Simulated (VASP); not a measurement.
Th:

```
CELL_PARAMETERS angstrom
-2.05500 2.05500 2.05500
2.05500 -2.05500 2.05500
2.05500 2.05500 -2.05500
ATOMIC_POSITIONS crystal
Th 0.00000 0.00000 0.00000
```

This isn't the form of Th at room conditions, which is fcc.

Base run:

```yaml
Program: VASP 6.6.1
Functional: PBE
Potentials_or_basis: VASP PAW PBE potentials, release 64 (Th)
Cutoff: 520 eV
k_mesh: 11 × 11 × 11
Occupations: fermi-dirac, width 0.03 eV
Spin: no spin polarisation
```

Its results: pressure -3.1 GPa.

The run is repeated on the same cell with these changes: spin from no spin polarisation to non-collinear spin, zero start, spin-orbit coupling; further incar settings from ALGO = Normal; EDIFF = 1e-06; NBANDS = 12 to ALGO = Fast; EDIFF = 1e-08; NBANDS = 23. What comes out?

Pressure -3.9 GPa; net moment 0.00 μB per cell.

Run times: of two timed runs behind this, the shorter took 20 s of wall time and the longer 6.3 min, on one MPI rank of Intel Xeon Platinum 8488C (Sapphire Rapids). Among them: PBE single point, 20 s. The hosts were shared with other jobs, which can slow a run.
